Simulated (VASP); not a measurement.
Write the native input for VASP 6.6.1 that does the following.

| Quantity | Value |
| --- | --- |
| Task | single point |
| Functional | PBE |
| Potentials or basis | VASP PAW PBE potentials, release 64 (Cl, Ga_d, H) |
| Cutoff | 520 eV |
| k mesh | 1 × 1 × 1 |
| Occupations | gaussian, width 0.01 eV |
| Spin | no spin polarisation |
| Further INCAR settings | ALGO = Normal; EDIFF = 1e-06 |

The structure of Cl2GaH lies in POSCAR:

```
GaHCl2
1.0
   12.0000000000      0.0000000000      0.0000000000
    0.0000000000     13.0000000000      0.0000000000
    0.0000000000      0.0000000000     11.0000000000
Cl Ga H
2 1 1
Direct
    0.3751250000      0.5012250000      0.4440840000
    0.6257170000      0.3806580000      0.5638850000
    0.5484340000      0.5140960000      0.4909860000
    0.6130120000      0.6207520000      0.4788440000
```

The cell isn't the ideal one: atoms moved at random, drawn with an rms of 0.05 Å.

The input as run:

INCAR

```
SYSTEM = GaHCl2
ALGO = Normal ; EDIFF = 1E-6
ENCUT = 520 ; GGA = PE
ISIF = 2 ; ISMEAR = 0
LASPH = .True. ; LCHARG = .True.
LELF = .True. ; LREAL = .False.
LVACPOTAV = .True. ; LVHAR = .True.
LWAVE = .False. ; NELM = 80
PREC = Accurate ; SIGMA = 0.01
```

KPOINTS

```
k-points
0
Gamma
  1 1 1
  0 0 0
```

Potentials or basis: VASP PAW PBE potentials, release 64 (Cl, Ga_d, H).

The run is started by

```console
$ cat potpaw_PBE.64/Cl/POTCAR potpaw_PBE.64/Ga_d/POTCAR potpaw_PBE.64/H/POTCAR > POTCAR
$ mpirun -np 1 vasp_gam > vasp.out
```

It gave:

```json
{
 "Largest force": "0.819 eV/Å",
 "Gap between the frontier levels": "5.16 eV"
}
```

Wall time 110 s on 1 thread of Intel(R) Xeon(R) Platinum 8488C (Sapphire Rapids) (shared host), peak memory 1.2 GiB.
